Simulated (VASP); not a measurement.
```xyz
3
Lattice="0.0000 3.1421 3.1915 3.1297 0.0000 3.1915 3.1297 3.1421 0.0000" Properties=species:S:1:pos:R:3 pbc="T T T"
Mg     1.5649     1.5710     1.5957
Mg     4.6946     4.7131     4.7872
Ge     0.0431     0.0000     0.0000
```

The base run (VASP): PBE GGA, plane waves, VASP's PBE PAW potentials (set 64). Run with 400 eV cut-off, 6×6×6 Γ-centred mesh, Gaussian smearing of 0.050 eV, potentials Mg Ge_d.

One setting is varied; ΔE counts from the base run. The base run took about 40 core-seconds. The timings are rough (shared machines, no repeats); factors under 2 mean little.

Pressures at a finite cut-off, here 400 eV, hold a Pulay part, which wasn't tested here.

| setting | cost over the base run | electronic steps | ΔE (meV/atom) | pressure (GPa) |
|---|---|---|---|---|
| base run | reference | 12 | 0.0 | 2.65 |
| ISYM = 1 | within a factor of 2 | 12 | 0.0 | 2.65 |
| SYMPREC = 1E-3 | within a factor of 2 | 12 | 0.0 | 2.65 |
| ISYM = 0 | about 2 times | 12 | 0.0 | 2.65 |
| ISYM = -1 | [?] | 12 | 0.0 | 2.65 |

### Question
Fill in the missing entries.

### Answer

- ISYM = -1, cost over the base run: about 4 times

Left out are runs that failed, have no time on record or changed the cell.

The compound is Mg2Ge in the antifluorite structure. The cell was not relaxed at this level, it is distorted from the ideal structure.
